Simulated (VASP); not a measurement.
**TaGe2: single point with PBE**

The system is TaGe2, a sheet with vacuum.

```xyz
3
Lattice="3.4905 0.0000 0.0000 -1.7453 3.0229 0.0000 0.0000 0.0000 30.6451" Properties=species:S:1:pos:R:3 pbc="T T T"
Ta    0.0000    0.0000    9.0000
Ge    1.7453    1.0076   10.6673
Ge    0.0000    2.0153    7.3327
```

The cell was built by a generator and needn't be a form met in nature.

The cell isn't the ideal one: species swapped into a sheet of the EuAs2 type.

| Property | Result |
| --- | --- |
| Program | VASP 6.6.1 |
| Task | single point |
| Functional | PBE |
| Potentials or basis | VASP PAW PBE potentials, release 64 (Ta_pv, Ge_d) |
| Cutoff | 520 eV |
| k mesh | 18 × 18 × 1 |
| Occupations | gaussian, width 0.1 eV |
| Spin | no spin polarisation |
| Dipole correction | yes |
| Further INCAR settings | ALGO = Fast; EDIFF = 1e-07; NBANDS = 26 |

* Largest force: 0.138 eV/Å
* Band gap on the k mesh: none (metal or under the smearing width)

Forces on the atoms (eV/Å):
```
Ta   0.000  0.000  0.000
Ge   0.000  0.000  0.138
Ge   0.000  0.000 -0.138
```

Levels at points of the mesh, in eV from the Fermi level:
```csv
k point,band 16,band 17,band 18,band 19,band 20,band 21,band 22,band 23
"(0.00, 0.00, 0.00)",-3.94,-0.93,-0.93,0.15,1.18,1.26,1.26,4.12
"(0.50, 0.00, 0.00)",-4.46,-2.40,-1.83,-0.86,0.26,0.61,2.10,3.16
```

Run time: 8.8 min on 1 thread of Intel(R) Xeon(R) Platinum 8488C (Sapphire Rapids), on a shared host, peak memory 0.62 GiB.

Spin-orbit coupling is left out, which matters for the levels of Ta.
